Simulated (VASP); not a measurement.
Level of theory: PBE GGA, VASP's PBE PAW potentials (set 64) (plane waves; VASP).

Input for VASP

File KPOINTS:
```
Automatic mesh
0
Gamma
8 8 10
0 0 0
```

**INCAR**
```
# general
SYSTEM =TiAl3
PREC   =Accurate
ENCUT  =300
LREAL  =.FALSE.
LASPH  =.TRUE.

# electronic loop
EDIFF  =1E-6
NELM   =100
ALGO   =Normal
LMAXMIX=4

# smearing
ISMEAR =1
SIGMA  =0.1

# functional
GGA    =PE

# ions
ISIF   =2

# output
LWAVE  =.FALSE.
LCHARG =.FALSE.
```

File POSCAR:
```
TiAl3
1
   -1.9111050000     1.9111050000     4.2806700000
    1.9111050000    -1.9111050000     4.2806700000
    1.9111050000     1.9111050000    -4.2806700000
Ti Al
1 3
Direct
  0.0003470000  -0.0285810000  -0.0266300000
  0.5046360000   0.5138770000   0.0050560000
  0.7480470000   0.2599150000   0.5227470000
  0.2469700000   0.7547890000   0.4988260000
```

POTCAR, in this order: Ti_sv Al (PBE.64 set). Program: vasp_std.

Output of the run:

OUTCAR:
```
 ion  position               nearest neighbor table
   1  0.000  0.971  0.973-   2 2.60   2 2.62   2 2.79   3 2.80   4 2.81   2 2.81   3 2.82   4 2.84
                             3 2.84   4 2.87   4 2.96   3 3.03
   2  0.505  0.514  0.005-   1 2.60   1 2.62   3 2.75   1 2.79   3 2.81   1 2.81   4 2.83   4 2.84
                             4 2.89   4 2.91   3 2.94   3 2.98
   3  0.748  0.260  0.523-   4 2.64   4 2.69   4 2.72   2 2.75   4 2.77   1 2.80   2 2.81   1 2.82
                             1 2.84   2 2.94   2 2.98   1 3.03
   4  0.247  0.755  0.499-   3 2.64   3 2.69   3 2.72   3 2.77   1 2.81   2 2.83   2 2.84   1 2.84
                             1 2.87   2 2.89   2 2.91   1 2.96
  LATTYP: Found a body centered tetragonal cell.
 ALAT       =     3.8222100000
 C/A-ratio  =     2.2398926276
 Subroutine PRICEL returns:
 Original cell was already a primitive cell.
 Subroutine GETGRP returns: Found  1 space group operations
The static configuration has the point symmetry C_1 .
The dynamic configuration has the point symmetry C_1 .
 Subroutine INISYM returns: Found  1 space group operations
 Subroutine IBZKPT returns following result:
 Found    324 irreducible k-points:

 Following reciprocal coordinates:
            Coordinates               Weight
  0.000000  0.000000  0.000000      1.000000
  0.125000  0.000000 -0.000000      2.000000
  0.250000  0.000000 -0.000000      2.000000
  0.375000  0.000000  0.000000      2.000000
  0.500000  0.000000 -0.000000      1.000000
  0.000000  0.125000 -0.000000      2.000000
  0.125000  0.125000 -0.000000      2.000000
  0.250000  0.125000 -0.000000      2.000000
  0.375000  0.125000 -0.000000      2.000000
  0.500000  0.125000 -0.000000      2.000000
 -0.375000  0.125000  0.000000      2.000000
 -0.250000  0.125000  0.000000      2.000000
 -0.125000  0.125000  0.000000      2.000000
  0.000000  0.250000 -0.000000      2.000000
  0.125000  0.250000 -0.000000      2.000000
  0.250000  0.250000 -0.000000      2.000000
  0.375000  0.250000 -0.000000      2.000000
  0.500000  0.250000 -0.000000      2.000000
 -0.375000  0.250000 -0.000000      2.000000
 -0.250000  0.250000  0.000000      2.000000
 -0.125000  0.250000 -0.000000      2.000000
  0.000000  0.375000  0.000000      2.000000
  0.125000  0.375000 -0.000000      2.000000
  0.250000  0.375000 -0.000000      2.000000
  0.375000  0.375000  0.000000      2.000000
  0.500000  0.375000 -0.000000      2.000000
 -0.375000  0.375000  0.000000      2.000000
 -0.250000  0.375000  0.000000      2.000000
 -0.125000  0.375000 -0.000000      2.000000
  0.000000  0.500000 -0.000000      1.000000
  0.125000  0.500000 -0.000000      2.000000
  0.250000  0.500000 -0.000000      2.000000
  0.375000  0.500000 -0.000000      2.000000
  0.500000  0.500000 -0.000000      1.000000
  0.000000  0.000000  0.100000      2.000000
  0.125000  0.000000  0.100000      2.000000
  0.250000  0.000000  0.100000      2.000000
  0.375000  0.000000  0.100000      2.000000
  0.500000  0.000000  0.100000      2.000000
 -0.375000 -0.000000  0.100000      2.000000
   k-points           NKPTS =    324   k-points in BZ     NKDIM =    324   number of bands    NBANDS=     14
   number of dos      NEDOS =    301   number of ions     NIONS =      4
   total plane-waves  NPLWV =  27000
   dimension x,y,z NGX =    30 NGY =   30 NGZ =   30
   dimension x,y,z NGXF=    60 NGYF=   60 NGZF=   60
   ions per type =               1   3
   PREC   = accura    normal or accurate (medium, high low for compatibility)
   ISTART =      0    job   : 0-new  1-cont  2-samecut
   ICHARG =      2    charge: 1-file 2-atom 10-const
   ISPIN  =      1    spin polarized calculation?
   LNONCOLLINEAR =      F non collinear calculations
   LSORBIT =      F    spin-orbit coupling
...
```

File OSZICAR:
```
       N       E                     dE             d eps       ncg     rms          rms(c)
DAV:   1     0.836939517851E+02    0.83694E+02   -0.68871E+03  9144   0.972E+02
DAV:   2    -0.147840016068E+02   -0.98478E+02   -0.97169E+02  9342   0.278E+02
DAV:   3    -0.223646290550E+02   -0.75806E+01   -0.73759E+01 15282   0.672E+01
DAV:   4    -0.225062103410E+02   -0.14158E+00   -0.14100E+00 10694   0.974E+00
DAV:   5    -0.225113552475E+02   -0.51449E-02   -0.51448E-02 15064   0.176E+00    0.110E+01
DAV:   6    -0.212773014789E+02    0.12341E+01   -0.29875E+01 13794   0.435E+01    0.670E+00
DAV:   7    -0.205832404495E+02    0.69406E+00   -0.99169E+00 11880   0.240E+01    0.299E+00
DAV:   8    -0.205416396238E+02    0.41601E-01   -0.13171E+00 12242   0.983E+00    0.148E+00
DAV:   9    -0.205041405142E+02    0.37499E-01   -0.37122E-01 12632   0.497E+00    0.197E-01
DAV:  10    -0.205047268416E+02   -0.58633E-03   -0.57029E-03 11498   0.631E-01    0.216E-01
DAV:  11    -0.205036971892E+02    0.10297E-02   -0.75603E-03 13126   0.644E-01    0.421E-02
DAV:  12    -0.205037065853E+02   -0.93960E-05   -0.13461E-04 11070   0.108E-01    0.174E-02
DAV:  13    -0.205037046919E+02    0.18934E-05   -0.59059E-06 11152   0.250E-02    0.599E-03
DAV:  14    -0.205037041748E+02    0.51710E-06   -0.36951E-06  9760   0.144E-02
   1 F= -.20503704E+02 E0= -.20503828E+02  d E =0.372641E-03
```

File OUTCAR:
```
------------------------ aborting loop because EDIFF is reached ----------------------------------------
  FORCE on cell =-STRESS in cart. coord.  units (eV):
  Direction    XX          YY          ZZ          XY          YZ          ZX
  --------------------------------------------------------------------------------------
  Total        1.1706787      1.1200658      0.9808901     -0.0178408      0.0201356     -0.2174538
  in kB       29.9921415     28.6954671     25.1298609     -0.4570702      0.5158641     -5.5710469
  external PRESSURE =      27.9391565 kB  Pullay stress =       0.0000000 kB
  volume of cell :       62.54
      direct lattice vectors                 reciprocal lattice vectors
    -1.911105000  1.911105000  4.280670000     0.000000000  0.261628744  0.116804145
     1.911105000 -1.911105000  4.280670000     0.261628744  0.000000000  0.116804145
     1.911105000  1.911105000 -4.280670000     0.261628744  0.261628744  0.000000000
 POSITION                                       TOTAL-FORCE (eV/Angst)
 -----------------------------------------------------------------------------------
      3.71603      0.00439     -0.00687         1.386184     -0.095211     -0.151833
      0.02732     -0.00800      4.33827        -0.823631      0.089765     -0.360772
      0.06615      1.93190      2.07705        -0.604565     -0.216564      0.478403
      1.92380     -0.01719      2.15289         0.042012      0.222010      0.034202
 -----------------------------------------------------------------------------------
    total drift:                               -0.000216      0.000134      0.000031
  FREE ENERGIE OF THE ION-ELECTRON SYSTEM (eV)
  ---------------------------------------------------
  free  energy   TOTEN  =       -20.5037041748 eV

  energy  without entropy=      -20.5040768160  energy(sigma->0) =      -20.50382839
```
(Selected blocks of OUTCAR.)

At this cut-off the stress carries a Pulay error, which pulls relaxed volumes low.

The structure comes from a computed database's TiAl3 entry; how it stands against other phases isn't given here. The cell was not relaxed at this level, atoms are displaced from their ideal sites. The electron count is odd and the run is not spin-polarised, which forces a metal.
